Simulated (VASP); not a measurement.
Data:

```xyz
32
Lattice="6.3043 0.0000 0.0000 0.0000 6.6660 0.0000 0.0000 0.0000 30.5067" Properties=species:S:1:pos:R:3 pbc="T T T"
Zn     0.2071     5.7566    21.5599
Zn     3.3593     4.2424    21.5599
Zn     6.2512     2.7830    20.1579
Zn     3.0991     0.5500    20.1579
Zn     6.2722     6.1072    18.1125
Zn     3.1200     3.8918    18.1125
Zn     6.2794     2.7767    16.2400
Zn     3.1273     0.5563    16.2400
Zn     6.2794     6.1097    14.2667
Zn     3.1273     3.8893    14.2667
Zn     6.2722     2.7742    12.3942
Zn     3.1200     0.5588    12.3942
Zn     6.2512     6.1160    10.3488
Zn     3.0991     3.8830    10.3488
Zn     0.2071     2.4236     8.9468
Zn     3.3593     0.9094     8.9468
S      2.3561     6.1940    22.1195
S      5.5082     3.8049    22.1195
S      2.3295     2.7885    20.0648
S      5.4817     0.5445    20.0648
S      2.3369     6.1245    18.1655
S      5.4891     3.8745    18.1655
S      2.3368     2.7792    16.1998
S      5.4889     0.5537    16.1998
S      2.3368     6.1122    14.3070
S      5.4889     3.8867    14.3070
S      2.3369     2.7915    12.3412
S      5.4891     0.5415    12.3412
S      2.3295     6.1214    10.4419
S      5.4817     3.8775    10.4419
S      2.3561     2.8610     8.3873
S      5.5082     0.4719     8.3873
```

The numbers are results of PBE GGA, VASP's PBE PAW potentials (set 64) (plane waves; VASP), not measurements. Run with PREC = Normal, LREAL = Auto, 400 eV cut-off, 3×3×1 Γ-centred mesh, Gaussian smearing of 0.050 eV, potentials Zn S.

**Question.** What does the run give for the energy per atom (σ→0), band gap (on the k-mesh) with the smallest direct gap where there is one?

**Answer.** 
```json
{
  "band gap (on the k-mesh)": "2.36 eV",
  "smallest direct gap (on the k-mesh)": "2.36 eV",
  "energy per atom (σ→0)": "-3.362 eV/atom"
}
```

The absolute energy has meaning only against runs of the same code, potentials and settings.

The cell is a thin slab with vacuum, built from ZnS (wurtzite, the high-temperature form): (110) face.
